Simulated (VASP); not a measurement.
# SrCd (Fm-3m) in VASP: notebook, part 2 of 2

VASP 6.6.1.

**4. Relaxation of cell and atoms, r2SCAN, target pressure 40 GPa, at which the enthalpy is minimised**

Contents of POSCAR:

```
SrCd
1.0
    0.0000000000      3.2550000000      3.2550000000
    3.2550000000      0.0000000000      3.2550000000
    3.2550000000      3.2550000000      0.0000000000
Sr Cd
1 1
Direct
    0.0000000000      0.0000000000      0.0000000000
    0.5000000000      0.5000000000      0.5000000000
```

Contents of INCAR.step1:

```
ALGO = Normal
EDIFF = 1E-5
EDIFFG = -0.005
ENCUT = 550
GGA = PE
GGA_COMPAT = False
IBRION = 2
ISIF = 3
ISMEAR = -1
LASPH = True
LCHARG = False
LREAL = False
LWAVE = True
NELM = 120
NELMIN = 4
NSW = 100
PREC = Accurate
SIGMA = 0.05
```

Contents of INCAR.step2:

```
ALGO = Normal
EDIFF = 1E-7
EDIFFG = -0.03
ENCUT = 550
GGA_COMPAT = False
IBRION = 2
ISIF = 3
ISMEAR = -1
ISTART = 1
LASPH = True
LCHARG = False
LMIXTAU = True
LREAL = False
LWAVE = False
METAGGA = R2SCAN
NELM = 120
NELMIN = 4
NSW = 80
PREC = Accurate
PSTRESS = 400.0
SIGMA = 0.05
```

Contents of KPOINTS:

```
k-points
0
Gamma
  7 7 7
```

Potentials or basis: VASP PAW PBE potentials, release 64 (Sr_sv, Cd).

Run with:

```
$ cat potpaw_PBE.64/Sr_sv/POTCAR potpaw_PBE.64/Cd/POTCAR > POTCAR
$ cp INCAR.step1 INCAR
$ mpirun -np 1 vasp_std > vasp.out
$ cp INCAR.step2 INCAR
$ mpirun -np 1 vasp_std > vasp.out
```

OUTCAR:

```text
EDIFF = 1E-7
   EDIFFG = -0.03
   ENCUT = 550
   IBRION = 2
   ISIF = 3
   ISMEAR = -1
   ISTART = 1
   LASPH = True
   LREAL = False
   METAGGA = R2SCAN
   NELM = 120
   NELMIN = 4
   NSW = 80
   PREC = Accurate
   PSTRESS = 400.0

 ion  position               nearest neighbor table
   1  0.000  0.000  0.000-   2 3.25   2 3.25   2 3.25   2 3.25   2 3.25   2 3.25
   2  0.500  0.500  0.500-   1 3.25   1 3.25   1 3.25   1 3.25   1 3.25   1 3.25

  LATTYP: Found a face centered cubic cell.
 ALAT       =     6.5100000000

  Lattice vectors:

 A1 = (   0.0000000000,   3.2550000000,   3.2550000000)
 A2 = (   3.2550000000,   0.0000000000,   3.2550000000)
 A3 = (   3.2550000000,   3.2550000000,   0.0000000000)

Analysis of symmetry for initial positions (statically):
=====================================================================
 Subroutine PRICEL returns:
 Original cell was already a primitive cell.

 Routine SETGRP: Setting up the symmetry group for a
 face centered cubic supercell.

 Subroutine GETGRP returns: Found 48 space group operations
 (whereof 48 operations were pure point group operations)
[... 135 lines left out ...]
   LORBIT       =      0    0 simple, 1 ext, 2 COOP (PROOUT), +10 PAW based schemes
   METAGGA = R2SCAN    functional components
   LHFCALC =     F    Hartree Fock is set to
   AEXX    =    0.0000 exact exchange contribution
   IVDW    =     0    specifies the selected vdW correction
   LEPSILON=     F    determine dielectric tensor
   LRPA    =     F    only Hartree local field effects (RPA)
 conjugate gradient relaxation of ions
 non-spin polarized calculation
  energy-cutoff  :      550.00
  volume of cell :       68.97
 maximum number of plane-waves:      2029
   NGX = 17   NGY = 17   NGZ = 17

--------------------------------------- Ionic step        1  -------------------------------------------

 number of electron      21.9999999 magnetization

 Free energy of the ion-electron system (eV)
  ---------------------------------------------------
  ext. energy  EPLUGINS =         0.00000000
  ---------------------------------------------------
  free energy    TOTEN  =       -35.43982572 eV

  energy without entropy =      -35.43092479  energy(sigma->0) =      -35.43537525

 E-fermi :   2.0074     XC(G=0):  -9.3683

 val. band max:        1.9710058543   @ k =   0.2857   0.2857   0.0000
 cond. band min:       2.1957281006   @ k =  -0.4286   0.2857   0.1429
 fundamental gap:      0.2247222464
 Fermi energy:         2.0073838558
[... 1201 lines left out ...]
  energy  without entropy=      -33.8974579783  energy(sigma->0) =      -33.90241269

  enthalpy is  TOTEN    =       -21.6815057579 eV   P V=       12.2258616455

[... ionic steps 4 to 13 ...]

--------------------------------------- Ionic step       14  -------------------------------------------

 number of electron      21.9999999 magnetization

------------------------ aborting loop because EDIFF is reached ----------------------------------------
[... 71 lines left out ...]
--------------------------------------- Ionic step       16  -------------------------------------------

 number of electron      21.9999998 magnetization

 Free energy of the ion-electron system (eV)
  ---------------------------------------------------
  ext. energy  EPLUGINS =         0.00000000
  ---------------------------------------------------
  free energy    TOTEN  =       -32.98145573 eV

  energy without entropy =      -32.97056481  energy(sigma->0) =      -32.97601027

 E-fermi :   4.5105     XC(G=0): -11.4786

 val. band max:        4.4756808536   @ k =  -0.4286   0.2857   0.0000
 cond. band min:       4.6483435806   @ k =  -0.4286   0.2857   0.1429
 fundamental gap:      0.1726627271
 Fermi energy:         4.5104978560
[... 391 lines left out ...]
  energy  without entropy=      -32.9705648102  energy(sigma->0) =      -32.97601027

  enthalpy is  TOTEN    =       -21.8774744671 eV   P V=       11.1039812633

 reached required accuracy - stopping structural energy minimisation
```

OUTCAR.step1:

```text
EDIFF = 1E-5
   EDIFFG = -0.005
   ENCUT = 550
   GGA = PE
   IBRION = 2
   ISIF = 3
   ISMEAR = -1
   LASPH = True
   LREAL = False
   NELM = 120
   NELMIN = 4
   NSW = 100
   PREC = Accurate
[... 311 lines left out ...]
      2     -16.7963      2.00000
      3     -16.7963      2.00000
      4     -16.7963      2.00000
      5      -7.4038      2.00000
      6      -7.4038      2.00000
      7      -7.3395      2.00000
      8      -7.3395      2.00000
      9      -7.3395      2.00000
     10      -3.8316      2.00000
     11       3.9057      0.00000
     12       3.9057      0.00000
     13       3.9057      0.00000
     14       4.8655      0.00000
[... 370 lines left out ...]
  FREE ENERGIE OF THE ION-ELECTRON SYSTEM (eV)
  ---------------------------------------------------
  free  energy   TOTEN  =        -2.7247752057 eV

  energy  without entropy=       -2.7155380524  energy(sigma->0) =       -2.72015663

 reached required accuracy - stopping structural energy minimisation
```

OSZICAR.step1:

```text
N       E                     dE             d eps       ncg     rms          rms(c)
DAV:   1     0.134669155433E+03    0.13467E+03   -0.11397E+04   600   0.141E+03
DAV:   2     0.245572216189E+01   -0.13221E+03   -0.12938E+03   649   0.321E+02
DAV:   3    -0.261708599488E+01   -0.50728E+01   -0.50454E+01   914   0.596E+01
[... 31 lines left out ...]
DAV:   2    -0.272500035770E+01    0.15211E-02   -0.59344E-03   649   0.728E-01    0.110E-01
DAV:   3    -0.272478204766E+01    0.21831E-03   -0.37655E-04   797   0.160E-01    0.652E-02
DAV:   4    -0.272475790562E+01    0.24142E-04   -0.17979E-04   973   0.569E-02    0.487E-02
DAV:   5    -0.272476967123E+01   -0.11766E-04   -0.12835E-05   440   0.196E-02    0.198E-02
DAV:   6    -0.272477520569E+01   -0.55345E-05   -0.18268E-05   763   0.211E-02
   4 F= -.27247752E+01 E0= -.27201566E+01  d E =-.111496E+00
```

It took 14 min on 1 thread of Intel Xeon Platinum 8488C (Sapphire Rapids), shared host; peak memory 0.26 GiB.

What came out:

```yaml
Free_energy: -32.9815 eV
Relaxed_volume: 22.24 Å³/atom
Relaxed_cell: a = 3.977 Å, b = 3.977 Å, c = 3.977 Å, α = 60.00°, β = 60.00°, γ = 60.00°
Space_group_after_relaxing_to_0.1_Å: Fm-3m (No. 225)
Energy_change_on_relaxing_the_run_minimises_the_enthalpy: +1229.2 meV/atom
Ionic_steps: 16
Pressure_after_relaxing: 39.9 GPa
Band_gap_on_the_k_mesh: zero (bands 11 and 12 overlap by 3.59 eV)
```

Step by step:
```csv
step,energy change (eV),largest force (eV/Å),pressure (GPa),volume (Å³)
1,0.0000,0.0000,3.42,68.97
2,43.2712,0.0000,954.82,16.45
3,1.5325,0.0000,26.98,48.97
4,1.8599,0.0000,31.54,47.17
5,2.4929,0.0000,40.42,44.34
6,2.3880,0.0000,38.94,44.76
7,2.3918,0.0000,38.99,44.75
8,2.4032,0.0000,39.16,44.70
9,2.4033,0.0000,39.16,44.70
10,2.4038,0.0000,39.16,44.70
11,2.4046,0.0000,39.18,44.69
12,2.4064,0.0000,39.21,44.69
13,2.4098,0.0000,39.25,44.67
14,2.4167,0.0000,39.34,44.64
15,2.4305,0.0000,39.54,44.59
16,2.4584,0.0000,39.93,44.48
```

Final structure:
```yaml
crystal:
  lattice:
    - [0.00000, 2.81212, 2.81212]
    - [2.81212, 0.00000, 2.81212]
    - [2.81212, 2.81212, 0.00000]
  atoms:
    - { symbol: Sr, position: [0.00000, 0.00000, 0.00000] }
    - { symbol: Cd, position: [0.50000, 0.50000, 0.50000] }
```

Levels at points of the mesh, in eV from the Fermi level:
```
           k point  band 8  band 9  band 10  band 11  band 12  band 13  band 14  band 15
(0.00, 0.00, 0.00)  -10.49  -10.49    -7.26     3.31     3.31     3.31     5.43     5.43
```

Caveat: the cell is relaxed towards a set pressure, so the run minimises the enthalpy, not the energy; the volume moved by over 15 % at a fixed basis, so the end points are rough; the PAW data sets were made with another functional, which shifts forces and pressure a little.

**5. The runs side by side**

| cell | gap on the mesh (eV) | pressure (GPa) |
| --- | --- | --- |
| relaxed | none | 0.0 |
| relaxed to 20 GPa | none | 20.0 |
| relaxed to 40 GPa | none | 39.9 |

Alike in all rows: task relaxation of cell and atoms; level r2SCAN; potentials or basis VASP PAW PBE potentials, release 64 (Sr_sv, Cd); no spin polarisation; k mesh 7 × 7 × 7; cutoff (eV) 550; smearing fermi-dirac 0.05 eV.

Caveats: the PAW data sets were made with another functional, which shifts forces and pressure a little; the cell is relaxed towards a set pressure, so the run minimises the enthalpy, not the energy (at least some runs); the volume moved by over 15 % at a fixed basis, so the end points are rough (at least some runs).

Total energies depend on the potentials used, so only differences within one code and one set of settings carry meaning.

The gap in the log of VASP goes by the Fermi energy; the results here count the filled bands.